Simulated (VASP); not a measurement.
# B16N16O in VASP: notebook

One slab, B16N16O, is run at these levels: PBE+D3(BJ); tasks: single point.

Everything below comes from runs of VASP 6.6.1. Logs are shortened: lines on timing, memory, paths and dates and some standing lists are left out, and cuts for length are marked.

## 1. The structure

The cell holds a slab with vacuum, 33 atoms: a = 10.040 Å, b = 10.040 Å, c = 12.000 Å, α = 90.00°, β = 90.00°, γ = 120.00°.

The cell was built by a generator and needn't be a form met in nature.

## 2. Single point, PBE+D3(BJ), collinear spin, typed start

The input, INCAR:

```
  PREC = Accurate
  ENCUT = 520
  EDIFF = 1E-7
  ISMEAR = -1
  SIGMA = 0.05
  LREAL = Auto
  LASPH = T
  NELM = 150
  ALGO = Normal
  ISIF = 2
  LWAVE = F
  LCHARG = F
  ISPIN = 2
  MAGMOM = 0 0 0 0 0 0 0 0 0 0 0 0 0 0 0 0 0 0 0 0 0 0 0 0 0 0 0 0 0 0 0 0 1
  LORBIT = 11
  GGA = PE
  IVDW = 12
  NBANDS = 93
```

The input, KPOINTS:

```
Automatic mesh
0
Gamma
  1 1 1
```

The input, POSCAR:

```
B16N16O
1.0
   10.0400000000      0.0000000000      0.0000000000
   -5.0200000000      8.6948950000      0.0000000000
    0.0000000000      0.0000000000     12.0000000000
B N O
16 16 1
Direct
    0.0000000000      0.0000000000      0.0833333000
    0.0000000000      0.2500000000      0.0833333000
    0.0000000000      0.5000000000      0.0833333000
    0.0000000000      0.7500000000      0.0833333000
    0.2500000000      0.0000000000      0.0833333000
    0.2500000000      0.2500000000      0.0833333000
    0.2500000000      0.5000000000      0.0833333000
    0.2500000000      0.7500000000      0.0833333000
    0.5000000000      0.0000000000      0.0833333000
    0.5000000000      0.2500000000      0.0833333000
    0.5000000000      0.5000000000      0.0833333000
    0.5000000000      0.7500000000      0.0833333000
    0.7500000000      0.0000000000      0.0833333000
    0.7500000000      0.2500000000      0.0833333000
    0.7500000000      0.5000000000      0.0833333000
    0.7500000000      0.7500000000      0.0833333000
    0.1666667000      0.0833333000      0.0833333000
    0.1666667000      0.3333333000      0.0833333000
    0.1666667000      0.5833333000      0.0833333000
    0.1666667000      0.8333333000      0.0833333000
    0.4166667000      0.0833333000      0.0833333000
    0.4166667000      0.3333333000      0.0833333000
    0.4166667000      0.5833333000      0.0833333000
    0.4166667000      0.8333333000      0.0833333000
    0.6666667000      0.0833333000      0.0833333000
    0.6666667000      0.3333333000      0.0833333000
    0.6666667000      0.5833333000      0.0833333000
    0.6666667000      0.8333333000      0.0833333000
    0.9166667000      0.0833333000      0.0833333000
    0.9166667000      0.3333333000      0.0833333000
    0.9166667000      0.5833333000      0.0833333000
    0.9166667000      0.8333333000      0.0833333000
    0.3084941000      0.6905040000      0.1775000000
```

Potentials or basis: VASP PAW PBE potentials, release 64 (B, N, O).

Command:

```sh
> cat potpaw_PBE.64/B/POTCAR potpaw_PBE.64/N/POTCAR potpaw_PBE.64/O/POTCAR > POTCAR
> mpirun -np 1 vasp_gam > vasp.out
```

OUTCAR:

```text
PREC = Accurate
   ENCUT = 520
   EDIFF = 1E-7
   ISMEAR = -1
   LREAL = Auto
   LASPH = T
   NELM = 150
   ISIF = 2
   ISPIN = 2
   LORBIT = 11
   GGA = PE
   IVDW = 12
 IVDW          = 12

 ion  position               nearest neighbor table
   1  0.000  0.000  0.083-  29 1.45  32 1.45  17 1.45
   2  0.000  0.250  0.083-  30 1.45  29 1.45  18 1.45
   3  0.000  0.500  0.083-  31 1.45  30 1.45  19 1.45
   4  0.000  0.750  0.083-  32 1.45  31 1.45  20 1.45
   5  0.250  0.000  0.083-  17 1.45  20 1.45  21 1.45
   6  0.250  0.250  0.083-  18 1.45  17 1.45  22 1.45
   7  0.250  0.500  0.083-  19 1.45  18 1.45  23 1.45  33 2.04
   8  0.250  0.750  0.083-  20 1.45  19 1.45  24 1.45  33 1.53
   9  0.500  0.000  0.083-  21 1.45  24 1.45  25 1.45
  10  0.500  0.250  0.083-  22 1.45  21 1.45  26 1.45
  11  0.500  0.500  0.083-  23 1.45  22 1.45  27 1.45
  12  0.500  0.750  0.083-  24 1.45  23 1.45  28 1.45  33 2.05
  13  0.750  0.000  0.083-  25 1.45  28 1.45  29 1.45
  14  0.750  0.250  0.083-  26 1.45  25 1.45  30 1.45
  15  0.750  0.500  0.083-  27 1.45  26 1.45  31 1.45
  16  0.750  0.750  0.083-  28 1.45  27 1.45  32 1.45
  17  0.167  0.083  0.083-   5 1.45   6 1.45   1 1.45
  18  0.167  0.333  0.083-   6 1.45   7 1.45   2 1.45
  19  0.167  0.583  0.083-   7 1.45   8 1.45   3 1.45  33 1.71
  20  0.167  0.833  0.083-   8 1.45   5 1.45   4 1.45
  21  0.417  0.083  0.083-   9 1.45  10 1.45   5 1.45
  22  0.417  0.333  0.083-  10 1.45  11 1.45   6 1.45
  23  0.417  0.583  0.083-  11 1.45  12 1.45   7 1.45
  24  0.417  0.833  0.083-  12 1.45   9 1.45   8 1.45  33 1.72
  25  0.667  0.083  0.083-  13 1.45  14 1.45   9 1.45
  26  0.667  0.333  0.083-  14 1.45  15 1.45  10 1.45
  27  0.667  0.583  0.083-  15 1.45  16 1.45  11 1.45
  28  0.667  0.833  0.083-  16 1.45  13 1.45  12 1.45
  29  0.917  0.083  0.083-   1 1.45   2 1.45  13 1.45
  30  0.917  0.333  0.083-   2 1.45   3 1.45  14 1.45
  31  0.917  0.583  0.083-   3 1.45   4 1.45  15 1.45
  32  0.917  0.833  0.083-   4 1.45   1 1.45  16 1.45
  33  0.308  0.691  0.178-   8 1.53  19 1.71  24 1.72   7 2.04  12 2.05

  LATTYP: Found a hexagonal cell.
 ALAT       =    10.0400000000
 C/A-ratio  =     1.1952191235

  Lattice vectors:

 A1 = (  10.0400000000,   0.0000000000,   0.0000000000)
 A2 = (  -5.0200000000,   8.6948950000,   0.0000000000)
 A3 = (   0.0000000000,   0.0000000000,  12.0000000000)

Analysis of symmetry for initial positions (statically):
=====================================================================
 Subroutine PRICEL returns:
 Original cell was already a primitive cell.

 Routine SETGRP: Setting up the symmetry group for a
 hexagonal supercell.

 Subroutine GETGRP returns: Found  1 space group operations
 (whereof  1 operations were pure point group operations)
 out of a pool of 24 trial point group operations.

The static configuration has the point symmetry C_1 .

Analysis of symmetry for dynamics (positions and initial velocities):
=====================================================================
 Subroutine PRICEL returns:
 Original cell was already a primitive cell.

 Routine SETGRP: Setting up the symmetry group for a
 hexagonal supercell.

 Subroutine GETGRP returns: Found  1 space group operations
 (whereof  1 operations were pure point group operations)
 out of a pool of 24 trial point group operations.

The dynamic configuration has the point symmetry C_1 .

Analysis of structural, dynamic, and magnetic symmetry:
=====================================================================
 Subroutine PRICEL returns:
 Original cell was already a primitive cell.

 Routine SETGRP: Setting up the symmetry group for a
 hexagonal supercell.

 Subroutine GETGRP returns: Found  1 space group operations
 (whereof  1 operations were pure point group operations)
 out of a pool of 24 trial point group operations.

The overall configuration has the point symmetry C_1 .

 Subroutine INISYM returns: Found  1 space group operations
 (whereof  1 operations are pure point group operations),
[... 117 lines left out ...]
   number of dos      NEDOS =    301   number of ions     NIONS =     33
   total plane-waves  NPLWV = 576000
   dimension x,y,z NGX =    80 NGY =   80 NGZ =   90
   dimension x,y,z NGXF=   160 NGYF=  160 NGZF=  180
   ions per type =              16  16   1
   NGX,Y,Z   is equivalent  to a cutoff of  13.25, 13.25, 12.47 a.u.
   NGXF,Y,Z  is equivalent  to a cutoff of  26.49, 26.49, 24.94 a.u.
 SYSTEM =  unknown system
   PREC   = accura    normal or accurate (medium, high low for compatibility)
   ISTART =      0    job   : 0-new  1-cont  2-samecut
   ICHARG =      2    charge: 1-file 2-atom 10-const
   ISPIN  =      2    spin polarized calculation?
   LNONCOLLINEAR =      F non collinear calculations
   LSORBIT =      F    spin-orbit coupling
   LASPH  =      T    aspherical Exc in radial PAW
   ENCUT  =  520.0 eV  38.22 Ry    6.18 a.u.  18.67 18.67 22.31*2*pi/ulx,y,z
   NELM   =    150;   NELMIN=  2; NELMDL= -5     # of ELM steps
   EDIFF  = 0.1E-06   stopping-criterion for ELM
   LREAL  =      T    real-space projection
   EDIFFG = 0.1E-05   stopping-criterion for IOM
   NSW    =      0    number of steps for IOM
   IBRION =     -1    ionic relax: 0-MD 1-quasi-New 2-CG
   NFREE  =      0    steps in history (QN), initial steepest desc. (CG)
   ISIF   =      2    stress and relaxation
   ISYM   =      2    0-nonsym 1-usesym 2-fastsym
   POTIM  = 0.5000    time-step for ionic-motion
   TEBEG  =    0.0;   TEEND  =   0.0 temperature during run
   PSTRESS=    0.0 pullay stress
   NELECT =     134.0000    total number of electrons
   NUPDOWN=      -1.0000    fix difference up-down
   EMIN   =  10.00;   EMAX   =-10.00  energy-range for DOS
   EFERMI =   0.00;   METHOD = LEGACY
   ISMEAR =    -1;   SIGMA  =   0.05  broadening in eV -4-tet -1-fermi 0-gaus
   EFERMI_NEDOS =   21; number of points for ismear=-14 and -15
   IALGO  =     38    algorithm
   IMIX   =      4    mixing-type and parameters
     AMIX     =   0.40;   BMIX     =  1.00
     AMIX_MAG =   1.60;   BMIX_MAG =  1.00
  volume/ion in A,a.u.               =      31.74       214.22
  Fermi-wavevector in a.u.,A,eV,Ry     =   0.824866  1.558770  9.257454  0.680404
  Thomas-Fermi vector in A             =   1.936625
   LORBIT       =     11    0 simple, 1 ext, 2 COOP (PROOUT), +10 PAW based schemes
   GGA     = PE    functional components
   LHFCALC =     F    Hartree Fock is set to
   AEXX    =    0.0000 exact exchange contribution
   IVDW    =    12    specifies the selected vdW correction
   LEPSILON=     F    determine dielectric tensor
   LRPA    =     F    only Hartree local field effects (RPA)
 spin polarized calculation
  energy-cutoff  :      520.00
  volume of cell :     1047.56
 maximum number of plane-waves:     14138
 NGX is ok and might be reduce to    80
   NGX = 37   NGY = 37   NGZ = 45

 number of electron     133.9999981 magnetization      -0.0000073

 number of electron     133.9999981 magnetization       0.0000002

 Free energy of the ion-electron system (eV)
  ---------------------------------------------------
  ext. energy  EPLUGINS =         0.00000000
  ---------------------------------------------------
  free energy    TOTEN  =      -280.14096129 eV

  energy without entropy =     -280.14022886  energy(sigma->0) =     -280.14059507

 E-fermi :  -1.9571     XC(G=0):  -3.5792

 val. band max:       -2.3462264135   @ k =   0.0000   0.0000   0.0000
 cond. band min:      -1.5680253793   @ k =   0.0000   0.0000   0.0000
 fundamental gap:      0.7782010342
 Fermi energy:        -1.9571259311

 spin component 1

 k-point     1 :       0.0000    0.0000    0.0000
  band No.  band energies     occupation
      1     -24.4306      1.00000
      2     -21.0755      1.00000
      3     -20.5703      1.00000
      4     -20.1278      1.00000
      5     -20.1112      1.00000
      6     -20.0809      1.00000
[... 71 lines left out ...]
     78       2.3467      0.00000
     79       2.8462      0.00000
 Fermi energy:        -1.9571259311

 spin component 2

 k-point     1 :       0.0000    0.0000    0.0000
  band No.  band energies     occupation
      1     -24.4306      1.00000
      2     -21.0755      1.00000
      3     -20.5703      1.00000
      4     -20.1278      1.00000
      5     -20.1112      1.00000
      6     -20.0809      1.00000
[... 71 lines left out ...]
     78       2.3467      0.00000
     79       2.8462      0.00000
 [bands above 79 left out]

------------------------ aborting loop because EDIFF is reached ----------------------------------------

 Edisp (eV)   -2.57404

 E8    (eV) :    -0.8187

  FORCE on cell =-STRESS in cart. coord.  units (eV):
  Direction    XX          YY          ZZ          XY          YZ          ZX
  --------------------------------------------------------------------------------------
  -------------------------------------------------------------------------------------
  Total       8.24839    12.04155     7.73899     3.26040     1.66208    -3.34621
  in kB      12.61539    18.41677    11.83629     4.98658     2.54205    -5.11782
  external pressure =       14.29 kB  Pullay stress =        0.00 kB

 VOLUME and BASIS-vectors are now :
 -----------------------------------------------------------------------------
  energy-cutoff  :      520.00
  volume of cell :     1047.56
      direct lattice vectors                 reciprocal lattice vectors
    10.040000000  0.000000000  0.000000000     0.099601594  0.057505007  0.000000000
    -5.020000000  8.694895000  0.000000000     0.000000000  0.115010014  0.000000000
     0.000000000  0.000000000 12.000000000     0.000000000  0.000000000  0.083333333

 POSITION                                       TOTAL-FORCE (eV/Angst)
 -----------------------------------------------------------------------------------
      0.00000      0.00000      1.00000         0.085481     -0.047617      0.009088
     -1.25500      2.17372      1.00000         0.084283     -0.115110      0.002432
     -2.51000      4.34745      1.00000        -0.803909     -0.553525      0.213456
     -3.76500      6.52117      1.00000         0.160044      0.220095      0.037610
      2.51000      0.00000      1.00000        -0.088091     -0.234115      0.035084
      1.25500      2.17372      1.00000         0.171304     -0.029094      0.013955
[... 25 lines left out ...]
      5.02000      7.24575      1.00000        -0.084925      0.033829     -0.010219
     -0.36905      6.00386      2.13000        -2.963517      1.471485      7.180971
 -----------------------------------------------------------------------------------
    total drift:                               -0.001206     -0.000319      0.000028

  FREE ENERGIE OF THE ION-ELECTRON SYSTEM (eV)
  ---------------------------------------------------
  free  energy   TOTEN  =      -282.7150046488 eV

  energy  without entropy=     -282.7142722153  energy(sigma->0) =     -282.71463843

 total charge

# of ion       s       p       d       tot
------------------------------------------
    1        0.738   1.423   0.000   2.161
    2        0.739   1.419   0.000   2.158
    3        0.740   1.429   0.000   2.170
    4        0.738   1.419   0.000   2.157
    5        0.738   1.419   0.000   2.157
    6        0.738   1.420   0.000   2.159
[... 25 lines left out ...]
   32        1.223   2.791   0.000   4.014
   33        1.663   3.280   0.000   4.943
--------------------------------------------------
tot         33.103  70.658   0.000 103.761

 magnetization (x)

# of ion       s       p       d       tot
------------------------------------------
    1        0.000   0.000   0.000   0.000
    2        0.000  -0.000   0.000  -0.000
    3       -0.000  -0.000   0.000  -0.000
    4        0.000  -0.000   0.000   0.000
    5       -0.000   0.000   0.000   0.000
    6        0.000  -0.000   0.000  -0.000
[... 25 lines left out ...]
   32       -0.000  -0.000   0.000  -0.000
   33        0.000   0.000   0.000   0.000
--------------------------------------------------
tot          0.000  -0.000   0.000  -0.000
```

Wall time 16 min (1 thread of Intel Xeon Platinum 8488C (Sapphire Rapids), shared host); peak memory 1.5 GiB.

What came out:

```
Free energy                                           : -282.7150 eV
Largest force                                         : 7.907 eV/Å
Band gap on the k mesh                                : 0.78 eV, direct
Net moment                                            : 0.00 μB per cell
Valence electrons inside the program's atomic spheres : B 2.16, 2.17, 2.15, 2.24; N 4.01, 3.99, 4.02, 4.03; O 4.94
Dispersion energy per atom                            : -0.078 eV
```

Forces on the atoms (eV/Å):
```
B    0.085 -0.048  0.009
B    0.084 -0.115  0.002
B   -0.804 -0.554  0.213
B    0.160  0.220  0.038
B   -0.088 -0.234  0.035
B    0.171 -0.029  0.014
B    1.104 -0.818 -0.232
B    0.064  0.051  1.917
B    0.086  0.868  0.171
B   -0.100  0.086  0.003
B   -0.374  0.213 -0.249
B    1.199 -0.487 -0.230
B    0.121 -0.019  0.001
B   -0.123  0.051 -0.005
B   -0.144  0.027  0.001
B    0.099 -0.124  0.013
N   -0.078  0.058 -0.009
N   -0.141  0.162  0.004
N   -2.258 -4.199 -3.618
N   -0.598  0.327 -0.122
N    0.093 -0.085 -0.016
N    0.092 -0.171  0.029
N    1.701 -0.988 -1.569
N    2.542  4.225 -3.725
N   -0.055 -0.043  0.075
N    0.045 -0.014 -0.010
N    0.203  0.004  0.029
N   -0.190  0.039  0.004
N   -0.033  0.028  0.005
N    0.027  0.111  0.068
N    0.159 -0.047 -0.020
N   -0.085  0.034 -0.010
O   -2.964  1.471  7.181
```

## 3. Single point, PBE+D3(BJ), collinear spin, typed start

The input, INCAR:

```
ALGO = Fast
EDIFF = 1E-6
ENCUT = 520
GGA = PE
ISIF = 2
ISMEAR = -1
ISPIN = 2
IVDW = 12
LASPH = T
LCHARG = F
LORBIT = 11
LREAL = Auto
LWAVE = F
MAGMOM = 0 0 0 0 0 0 0 0 0 0 0 0 0 0 0 0 0 0 0 0 0 0 0 0 0 0 0 0 0 0 0 0 1
NBANDS = 93
NELM = 150
PREC = Accurate
SIGMA = 0.05
```

The input, KPOINTS:

```
k-points
0
Gamma
  1 1 1
```

The input, POSCAR:

```
B16N16O
1.0
   10.0400000000      0.0000000000      0.0000000000
   -5.0200000000      8.6948950000      0.0000000000
    0.0000000000      0.0000000000     12.0000000000
B N O
16 16 1
Direct
    0.0012055077     -0.0012413256      0.0750763707
    0.0010989169      0.2485865796      0.0772539237
   -0.0005667426      0.4974625994      0.0849061256
    0.0023134666      0.7503200805      0.0819046645
    0.2496443125     -0.0023530930      0.0818856881
    0.2512767756      0.2483152280      0.0765534291
    0.2516341010      0.4975319110      0.0826207429
    0.2500894715      0.7498577884      0.1141639148
    0.5025086204      0.0005510637      0.0849014805
    0.5011140975      0.2486145017      0.0819264862
    0.5015315689      0.4984308931      0.0797598360
    0.5024258605      0.7483190721      0.0826383803
    0.7513774684     -0.0011321378      0.0772628501
    0.7510931073      0.2488810051      0.0797823587
    0.7513581256      0.4988544957      0.0819400121
    0.7516486251      0.7486893761      0.0765738852
    0.1677222103      0.0824096641      0.0752810721
    0.1679823566      0.3317284073      0.0767169268
    0.1664615878      0.5792241466      0.0865065882
    0.1662834787      0.8336684272      0.0858225693
    0.4180064753      0.0821487806      0.0852453444
    0.4179696893      0.3319176734      0.0792133849
    0.4182476663      0.5817287587      0.0818195369
    0.4207260949      0.8335037486      0.0864789438
    0.6682797869      0.0825900352      0.0792854071
    0.6678991629      0.3320707027      0.0816710104
    0.6680486213      0.5819966209      0.0792209784
    0.6682243246      0.8319821357      0.0767426198
    0.9177067662      0.0822462779      0.0760931784
    0.9173720644      0.3316801493      0.0792804924
    0.9178180485      0.5819682165      0.0852641180
    0.9175470216      0.8322460228      0.0753121535
    0.2691126618      0.7310389946      0.2350611268
```

Potentials or basis: VASP PAW PBE potentials, release 64 (B, N, O).

Command:

```sh
> cat potpaw_PBE.64/B/POTCAR potpaw_PBE.64/N/POTCAR potpaw_PBE.64/O/POTCAR > POTCAR
> mpirun -np 1 vasp_gam > vasp.out
```

It took 12 min on 1 thread of Intel Xeon Platinum 8488C (Sapphire Rapids), shared host; peak memory 1.5 GiB.

Results (log left out):

```
Free energy                                           : -286.6050 eV
Largest force                                         : 0.108 eV/Å
Band gap on the k mesh                                : 0.55 eV, direct
Net moment                                            : 2.00 μB per cell
Site moments                                          : B +0.00, -0.00, -0.03; N +0.00, +0.01, +0.23, +0.03, +0.02; O +0.94 μB
Valence electrons inside the program's atomic spheres : B 2.16, 2.17, 2.12; N 4.02, 4.01, 3.95, 4.03, 4.00; O 4.83
Dispersion energy per atom                            : -0.078 eV
```

Forces on the atoms (eV/Å):
```
B    0.004 -0.003  0.000
B   -0.002 -0.006 -0.003
B   -0.028 -0.005  0.003
B    0.008  0.002 -0.001
B    0.005 -0.010  0.000
B    0.002 -0.007 -0.002
B    0.024 -0.005  0.004
B   -0.030  0.022 -0.101
B   -0.008  0.018  0.002
B    0.001  0.001  0.001
B    0.000  0.002  0.001
B    0.014 -0.011  0.001
B    0.001  0.001 -0.002
B   -0.006  0.000 -0.002
B   -0.003  0.000  0.000
B    0.003  0.002 -0.001
N   -0.005  0.010  0.000
N   -0.004  0.008  0.000
N    0.007  0.007  0.003
N   -0.007  0.006  0.002
N    0.008 -0.002  0.000
N   -0.002  0.001  0.001
N   -0.007 -0.003 -0.006
N    0.001 -0.009  0.003
N    0.000 -0.004  0.000
N    0.001 -0.001 -0.002
N   -0.002  0.000  0.001
N   -0.004 -0.001  0.000
N   -0.005  0.007  0.000
N    0.007  0.007  0.000
N    0.011 -0.011  0.000
N   -0.007 -0.002 -0.001
O    0.022 -0.016  0.098
```

Levels at points of the mesh, in eV from the valence-band top:
Spin up:
```csv
k point,band 66,band 67,band 68,band 69,band 70,band 71
"(0.00, 0.00, 0.00)",-0.69,-0.58,-0.14,4.89,4.92,4.97
```
Spin down:
| k point | band 63 | band 64 | band 65 | band 66 | band 67 | band 68 | band 69 | band 70 |
| --- | --- | --- | --- | --- | --- | --- | --- | --- |
| (0.00, 0.00, 0.00) | -0.87 | -0.81 | -0.76 | 0.00 | 0.55 | 0.92 | 4.95 | 4.95 |
